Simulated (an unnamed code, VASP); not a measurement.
# Ta4P6C3 (3 units of blue phosphorene on TaC(111)) in two plane-wave programs, part 2 of 2

Wanted: the spread between two codes on one cell, functional and k mesh.  The structure shown is the end of the VASP relaxation below.

VASP 6.6.1 and the unnamed code.

So far: The starting structure; VASP: relaxation, PBE with D3(BJ).

### Step 3. The unnamed code: single point, PBE with D3(BJ)

Level of this step: the unnamed code beside VASP: Kohn-Sham DFT, plane waves, PBE with D3(BJ) (unnamed code).

The unnamed code runs on its default PAW (the set named soft_2) files.

The same cell, functional, mesh and smearing now go to the unnamed code, which takes its cutoff from its data sets.

Input file input.yaml:

```yaml
crystal:
  lattice:
    - [3.28, 0.0, 0.0]
    - [-1.64, 2.84056332, 0.0]
    - [0.0, 0.0, 38.70604269]
  atoms:
    - { symbol: Ta, position: [0.66666667, 0.33333333, 0.24165595] }
    - { symbol: Ta, position: [0.33333333, 0.66666667, 0.30269239] }
    - { symbol: Ta, position: [0.0, 0.0, 0.36817124] }
    - { symbol: Ta, position: [0.66666667, 0.33333333, 0.42970656] }
    - { symbol: C, position: [0.0, 0.0, 0.26945294] }
    - { symbol: C, position: [0.66666667, 0.33333333, 0.33542181] }
    - { symbol: C, position: [0.33333333, 0.66666667, 0.40098542] }
    - { symbol: P, position: [0.66666667, 0.33333333, 0.49391179] }
    - { symbol: P, position: [0.33333333, 0.66666667, 0.5259242] }
    - { symbol: P, position: [0.0, 0.0, 0.60549186] }
    - { symbol: P, position: [0.66666667, 0.33333333, 0.63734878] }
    - { symbol: P, position: [0.66666667, 0.33333333, 0.74119674] }
    - { symbol: P, position: [0.33333333, 0.66666667, 0.7731151] }
hamiltonian:
  xc: pbe
  pseudopotentials: { kind: paw }
  dispersion: d3bj
kpoints:
  mp_grid: { grid: [12, 12, 1] }
scf:
  occupations: { method: fermi_dirac, width: 0.1 }
  n_extra_bands: 7
efield:
  axis: 3
  dipole_correction: true
  ramp_width: 0.04
output:
  forces: true
  eigenvalues: true
```

On the command line:

```bash
> dft run input.yaml --threads 4 --pin off --max-ram 9216MiB --backend cpu --events-out ev --progress --plain --runs-dir out
```

Numbers of over 12 decimals in the logs are rounded to 6 here.

Output:

```text
scf.n_extra_bands = 7 over 47 filled bands (N_el = 94.0): the run solves 54 bands
Engine: dft, x86_64-unknown-linux-gnu
Pseudopotentials: kind: paw
Pseudopotential: Ta, paw, valence charge 13, recommended cutoff 420 eV (normal), Ta.paw
Pseudopotential: C, paw, valence charge 4, recommended cutoff 420 eV (normal), C.paw
Pseudopotential: P, paw, valence charge 5, recommended cutoff 420 eV (normal), P.paw
Functional definition: PBE
  parameter kappa = 0.804
  parameter beta = 0.066725
  exchange = pbe_x(kappa = kappa, mu = beta*pi^2/3)
  correlation = pbe_c(beta = beta)
Crystal: 13 atoms, lattice volume = 360.626 Å³
Basis set: ecut = 420 eV, 7185 PW (Γ), exchange–correlation on 48×48×540 points (8 copies of the dense FFT grid, shifted against one another)
Bands: 54, of which v1, the nominal top of the filled ones, is band 47 counted from 1 (46 counted from 0)
Symmetry: 6 space group operations
Space group: P3m1 (ITA 156), of the structure as read, at distance tolerance 7.1e-5 Å
k-points: 19 of 144 (time reversal used)
Non-local potential: Ta, projectors of the file, l = 0: 3, l = 1: 2, l = 2: 2, l = 3: 1
Non-local potential: C, projectors of the file, l = 0: 2, l = 1: 2, l = 2: 1
Non-local potential: P, projectors of the file, l = 0: 2, l = 1: 2, l = 2: 2
PAW form: soft (Blöchl's): semilocal exchange-correlation on the pseudo side does not see the compensation charge
PAW one-centre angular grid: Ta, 590 points (default); XC on 64 Gauss nodes
PAW one-centre angular grid: C, 110 points (default); XC on 64 Gauss nodes
PAW one-centre angular grid: P, 110 points (default); XC on 64 Gauss nodes
Initial density: superposition of atomic densities (neutral atoms: chi_scale 0, normalization atom), corrected by the library's trained network
Initial wavefunctions: pseudopotential atomic-orbital guess
Functional: x = pbe(κ = 0.804, μ = 0.219515), c = pbe(β = 0.066725)
SCF iter   1: F=—  HF=-45022.746537 eV  |F-HF|=—  |Δ(HF+E_count)|=         —  Δρ=4.37e-3  dr2=9.66e-1  ethr=1.77e-3  p=0.022 e·Å  D=1.13e-2 V/Å  ΔV_dip=-0.44 eV  dr2_dipole=1.18e-1  V_vac-E_F(+/−)=4.74/5.18 eV  ⟨swp⟩=10.1  Hψ=5409  notcnv=0
efield: sawtooth ramp at fractional position 0.9874 (placed from the atoms, in the widest stretch of the axis that holds none; the zero of the levels goes with the place), width 0.0400; the density the first Hamiltonian is built on has a dipole p = 0.022 e·Å; the dipole correction subtracts the counter field D = 1.13e-2 V/Å, which shifts the + side's vacuum level by -0.44 eV against the − side's; the planar-averaged density in the ramp window peaks in size at 1.5e-5 e/Å³
preconditioner: auto → LDOS  [metal: Δε(μ)=0.069 eV  Ē_g=7.234 eV  σ=0.100 eV  W_gap=0.17  n_scr=26 (ndim 8)  ℏωp=15.4 eV  f_vac=0.383  D(μ)=3.52/eV (n_scr^D=16)  β→1.0]
SCF iter   2: F=—  HF=-45022.786534 eV  |F-HF|=—  |Δ(HF+E_count)|=   4.00e-2  Δρ=4.35e-3  dr2=1.72e0  ethr=1.03e-3  p=-0.032 e·Å  D=-1.60e-2 V/Å  ΔV_dip=0.62 eV  dr2_dipole=2.46e-1  V_vac-E_F(+/−)=5.39/4.77 eV  ⟨swp⟩=5.0  Hψ=1959  notcnv=0
SCF iter   3: F=—  HF=-45022.706006 eV  |F-HF|=—  |Δ(HF+E_count)|=   8.05e-2  Δρ=1.39e-3  dr2=9.30e-2  ethr=1.03e-3  p=0.002 e·Å  D=8.04e-4 V/Å  ΔV_dip=-0.03 eV  dr2_dipole=5.01e-2  V_vac-E_F(+/−)=4.77/4.80 eV  ⟨swp⟩=3.9  Hψ=1573  notcnv=0
SCF iter   4: F=—  HF=-45022.721896 eV  |F-HF|=—  |Δ(HF+E_count)|=   1.59e-2  Δρ=2.26e-3  dr2=1.89e-1  ethr=9.89e-5  p=-0.038 e·Å  D=-1.91e-2 V/Å  ΔV_dip=0.74 eV  dr2_dipole=1.74e-3  V_vac-E_F(+/−)=5.52/4.78 eV  ⟨swp⟩=3.0  Hψ=2067  notcnv=0
SCF iter   5: F=—  HF=-45022.700962 eV  |F-HF|=—  |Δ(HF+E_count)|=   2.09e-2  Δρ=6.00e-4  dr2=1.93e-2  ethr=9.89e-5  p=-0.011 e·Å  D=-5.53e-3 V/Å  ΔV_dip=0.21 eV  dr2_dipole=3.40e-3  V_vac-E_F(+/−)=4.96/4.75 eV  ⟨swp⟩=2.9  Hψ=1651  notcnv=0
SCF iter   6: F=—  HF=-45022.699420 eV  |F-HF|=—  |Δ(HF+E_count)|=   1.54e-3  Δρ=2.17e-4  dr2=3.25e-3  ethr=2.06e-5  p=-0.013 e·Å  D=-6.31e-3 V/Å  ΔV_dip=0.24 eV  dr2_dipole=1.65e-3  V_vac-E_F(+/−)=4.98/4.74 eV  ⟨swp⟩=2.0  Hψ=1417  notcnv=0
SCF iter   7: F=—  HF=-45022.699341 eV  |F-HF|=—  |Δ(HF+E_count)|=   7.93e-5  Δρ=1.15e-4  dr2=2.71e-4  ethr=3.45e-6  p=-0.015 e·Å  D=-7.30e-3 V/Å  ΔV_dip=0.28 eV  dr2_dipole=7.31e-5  V_vac-E_F(+/−)=5.00/4.71 eV  ⟨swp⟩=1.6  Hψ=1087  notcnv=0
SCF iter   8: F=—  HF=-45022.699373 eV  |F-HF|=—  |Δ(HF+E_count)|=   3.25e-5  Δρ=5.11e-5  dr2=1.28e-4  ethr=2.88e-7  p=-0.015 e·Å  D=-7.63e-3 V/Å  ΔV_dip=0.30 eV  dr2_dipole=5.50e-5  V_vac-E_F(+/−)=5.00/4.70 eV  ⟨swp⟩=2.4  Hψ=1624  notcnv=0
SCF iter   9: F=—  HF=-45022.699365 eV  |F-HF|=—  |Δ(HF+E_count)|=   8.42e-6  Δρ=1.95e-5  dr2=5.64e-5  ethr=1.36e-7  p=-0.015 e·Å  D=-7.65e-3 V/Å  ΔV_dip=0.30 eV  dr2_dipole=2.42e-5  V_vac-E_F(+/−)=5.00/4.70 eV  ⟨swp⟩=1.9  Hψ=1204  notcnv=0
SCF iter  10: F=—  HF=-45022.699198 eV  |F-HF|=—  |Δ(HF+E_count)|=   1.67e-4  Δρ=1.12e-5  dr2=1.63e-5  ethr=6.00e-8  p=-0.015 e·Å  D=-7.61e-3 V/Å  ΔV_dip=0.29 eV  dr2_dipole=4.95e-6  V_vac-E_F(+/−)=4.99/4.70 eV  ⟨swp⟩=1.7  Hψ=1141  notcnv=0
SCF iter  11: F=—  HF=-45022.699197 eV  |F-HF|=—  |Δ(HF+E_count)|=   5.98e-7  Δρ=3.78e-6  dr2=1.91e-7  ethr=1.73e-8  p=-0.015 e·Å  D=-7.65e-3 V/Å  ΔV_dip=0.30 eV  dr2_dipole=2.90e-8  V_vac-E_F(+/−)=4.99/4.70 eV  ⟨swp⟩=1.8  Hψ=1355  notcnv=0
SCF iter  12: F=-45022.699197 eV  HF=-45022.699197 eV  |F-HF|=2.20e-8  |Δ(HF+E_count)|=   5.93e-9  Δρ=1.11e-6  dr2=3.15e-8  ethr=1.06e-10  p=-0.015 e·Å  D=-7.64e-3 V/Å  ΔV_dip=0.30 eV  dr2_dipole=1.09e-9  V_vac-E_F(+/−)=4.99/4.70 eV  ⟨swp⟩=12.3  Hψ=5006  notcnv=0
SCF 1 converged in 12 iterations: F = -45022.699197 eV  dr2 = 3.15e-8
  greatest PAW one-centre occupation: 0.999 electrons in one spin orbital (limit 2), on the Ta atom at site 3 (counted from 0), in its partial waves of l = 0
SCF converged after 12 iterations
Free energy (F): -45022.699197 eV
Harris-Foulkes:  -45022.699197 eV  (|F-HF|=2.20e-8)
Internal energy: -45022.588126 eV  (E = F + TS)
E sigma→0 (E₀):  -45022.643662 eV
Entropy (-TS):   -0.111071 eV (-8.544 meV/atom)
Fermi energy:    4.871740 eV
Dipole field:    D = -0.007677 V/Å  (p = -0.015300 e·Å, saw-weighted, corrected)
Work function:   Φ+ = 4.9941 eV   Φ− = 4.6970 eV
Levels:          The Fermi level and band energies are counted from a zero that moves with the ramp; work functions are not
--- Per-component energies (eV) ---
  E_band       = -1291.178628
  E_kinetic    = 2140.504799
  E_local      = -138692.669758  (includes V_loc(G=0)·N_el)
  E_nonlocal   = 338.735699
  E_hartree    = 68397.772193
  E_xc         = -1383.681855
  E_vxc        = -1355.174456  (∫ρ·V_xc dr)
  E_paw        = -37298.688599  (= ΣΔE_a)
  E_vpaw       = -515.984805  (= ΣTr[D̂ρ^β])
  E_aug_tail   = 0.000713  (compensation charges beyond the density's cutoff)
  E_efield     = 0.000059  (sawtooth field / dipole correction)
  E_vefield    = -2.179991  (∫n·V_field dr)
  E_ewald      = 61480.055479
  E_disp       = -4.616855  (pairwise vdW)
  E_smearing   = -0.111071  (= −TS)
  E_closure    = -0.000000  (closes the sum)
  Σ components = -45022.699197   (vs F -45022.699197, Δ=0.00e0)
--- Forces (eV/Å), atoms counted from 1 ---
  atom   1  Ta    -0.00000000     0.00000000    -0.06134888
  atom   2  Ta     0.00000000    -0.00000000     0.03974069
  atom   3  Ta    -0.00000000     0.00000000    -0.02064538
  atom   4  Ta     0.00000000    -0.00000000     0.06316968
  atom   5  C      0.00000000    -0.00000000     0.02972278
  atom   6  C     -0.00000000     0.00000000     0.00128729
  atom   7  C     -0.00000000     0.00000000    -0.00661195
  atom   8  P      0.00000000    -0.00000000    -0.06405267
  atom   9  P     -0.00000000     0.00000000     0.08693482
  atom  10  P      0.00000000    -0.00000000    -0.09618324
  atom  11  P     -0.00000000     0.00000000     0.06079659
  atom  12  P      0.00000000    -0.00000000    -0.09639287
  atom  13  P     -0.00000000     0.00000000     0.06356860
  max |Σ_I F_I| component: 1.45e-5 eV/Å
--- Band table (eV; the first three rows and the last of 19) ---
  k-point 0: bands = [... 43 lower, 3.7924, 4.0678, 4.0805, 4.5679, 4.9366, 4.9366, 5.9755, 5.9755, ... 3 higher]
  k-point 1: bands = [... 43 lower, 3.9950, 4.0266, 4.1339, 4.6502, 4.9830, 4.9873, 5.4367, 6.0848, ... 3 higher]
  k-point 2: bands = [... 43 lower, 3.9205, 4.1741, 4.4024, 4.5177, 4.9338, 5.2276, 5.3774, 6.2018, ... 3 higher]
  k-point 18: bands = [... 43 lower, 3.4219, 3.9615, 4.4204, 4.5893, 5.4532, 5.4709, 5.8538, 5.8825, ... 3 higher]
```

It took 8 s on 4 threads of Intel Xeon Platinum 8375C at 2.90GHz (Ice Lake), shared host; peak memory 0.96 GiB; 31 s of CPU time.

### Step 4. Comparison

Known differences besides the PAW data sets themselves: the data sets hold 94 valence electrons in the unnamed code (default PAW (the set named soft_2) files) and 62 in VASP; the cutoff is 420 eV in the unnamed code and 400 eV in VASP (PREC = Normal, projectors in real space); VASP leaves aspherical gradient terms in its spheres out (LASPH is not set), the unnamed code keeps them. Total energies have different zeros and are not compared.

At this near-relaxed geometry the largest component of a force difference is 99 meV/Å.

### Step 5. Looking for the cause

The difference is large enough to ask for its cause, so further runs change the set-up of one program at a time, as the table lists.

```csv
run,r.m.s. force difference (meV/Å)
as above,35
The unnamed code's larger PAW set (cutoff 800 eV),32
```

The further unnamed-code run took 51 s on 4 threads of Intel Xeon Platinum 8375C at 2.90GHz (Ice Lake), shared host.

### Step 6. Summary of results

```yaml
r_m_s_force_difference_single_point_pbe_with_d3_bj: 35 meV/Å
```

The r.m.s. force difference is 35 meV/Å (single point, PBE with D3(BJ)), beyond the 12 meV/Å picked in this series as the mark of a large difference. For single point, PBE with D3(BJ): no further run halves the r.m.s. force difference; only the unnamed code's side was varied. 1 further run on this material is not shown. Differences of this kind measure data sets and numerical settings, not the functional's error against experiment.

[Lines on the potential files, build, host, timing and source positions are cut from VASP's logs without a mark.]

[Logs are printed without paths, hosts, clocks, repeated set-up lines and the standing remarks that a program may print on its own settings, such as how far it seeks lower states.]

[Hosts, paths, dates, database ids (printed as entryN), source tags and the programs' standing remarks are cut or masked in the printed files.]
